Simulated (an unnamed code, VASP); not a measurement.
## One calculation of B3P4Ir, two programs

The input INCAR:

```
SYSTEM = B3P4Ir
ALGO = Normal
EDIFF = 1E-6
EDIFFG = -0.01
ENCUT = 600
GGA = PE
IBRION = 2
ISIF = 3
ISMEAR = 0
LASPH = .True.
LCHARG = .False.
LREAL = .False.
LWAVE = .False.
NELM = 100
NSW = 100
PREC = Accurate
SIGMA = 0.1
```

KPOINTS

```
k-points
0
Gamma
  8 8 8
  0 0 0
```

File POSCAR:

```
B3P4Ir
1.0
    4.7562483960      0.0000000000      0.0000000000
    0.0000000000      4.7562483960      0.0000000000
    0.0000000000      0.0000000000      4.7562483960
B P Ir
3 4 1
Direct
    0.0000000000      0.5000000000      0.5000000000
    0.5000000000      0.5000000000      0.0000000000
    0.5000000000      0.0000000000      0.5000000000
    0.2686153043      0.7313846957      0.7313846957
    0.7313846957      0.7313846957      0.2686153043
    0.7313846957      0.2686153043      0.7313846957
    0.2686153043      0.2686153043      0.2686153043
    0.0000000000      0.0000000000      0.0000000000
```

Input for the unnamed code:

```yaml
crystal:
  lattice:
    - [4.756248396, 0.0, 0.0]
    - [0.0, 4.756248396, 0.0]
    - [0.0, 0.0, 4.756248396]
  atoms:
    - { symbol: B, position: [0.0, 0.5, 0.5] }
    - { symbol: B, position: [0.5, 0.5, 0.0] }
    - { symbol: B, position: [0.5, 0.0, 0.5] }
    - { symbol: P, position: [0.2686153043, 0.7313846957, 0.7313846957] }
    - { symbol: P, position: [0.7313846957, 0.7313846957, 0.2686153043] }
    - { symbol: P, position: [0.7313846957, 0.2686153043, 0.7313846957] }
    - { symbol: P, position: [0.2686153043, 0.2686153043, 0.2686153043] }
    - { symbol: Ir, position: [0.0, 0.0, 0.0] }
basis:
  ecutwfc: 420
kpoints:
  mp_grid: { grid: [8, 8, 8] }
hamiltonian:
  xc: pbe
scf:
  occupations: { method: gaussian, width: 0.1 }
output:
  forces: true
  stress: true
  eigenvalues: true
  write_density: true
  write_potential: true
  elf: true
  volumetric_format: npy
relax:
  adjacent_minimum: "off"
  f_tol: 0.01
  max_steps: 80
  cell: { stress_tol: 0.05 }
```

Change from the starting cell: species swapped into the Cu3AsS4 type (P-43m, No. 215).

Alike in both runs: task relaxation of cell and atoms; functional PBE; k mesh 8 × 8 × 8; occupations gaussian, width 0.1 eV; no spin polarisation.

|  | VASP | unnamed code |
| --- | --- | --- |
| version | VASP 6.6.1 | unnamed code |
| potentials or method | VASP PAW PBE potentials, release 64 (B, P, Ir) | scalar-relativistic, plane waves, PAW |
| plane-wave cutoff (eV) | 600 | 420 |
| valence electrons in the cell | 38 | 46 |

|  | VASP | unnamed code | unnamed code less VASP |
| --- | --- | --- | --- |
| gap on the k mesh at the Fermi level, each at its own relaxed structure (eV) | none | none | - |
| relaxed volume (Å³/atom) | 13.48 | 13.47 | -0.002 |
| relaxed cell length with the largest relative difference (Å) | 4.759 | 4.759 | -0.0002 |

A gap of «none» marks a metal or a gap that the smearing closes. The two sets of potentials don't hold the same shells in valence.

Spin-orbit coupling is left out, which matters for the levels of Ir.

How long it took:

|  | unnamed code | VASP |
| --- | --- | --- |
| wall time | 57 s | not given |
| run on | 1 thread | 1 core |
| processor | Arm Neoverse V1 | AMD EPYC 9R45 (Zen 5) |
| launch command | `dft run input.yaml --threads 1 --pin off --max-ram 2048MiB --backend cpu --events-out ev --progress --plain --runs-dir out` | `mpirun -np 1 vasp_std > vasp.out` |

Each run was timed once on a host shared with other jobs, which can slow it. The unnamed code's time covers its whole relaxation, of 4 steps. The unnamed code was a development build. These times show the scale of the cost.
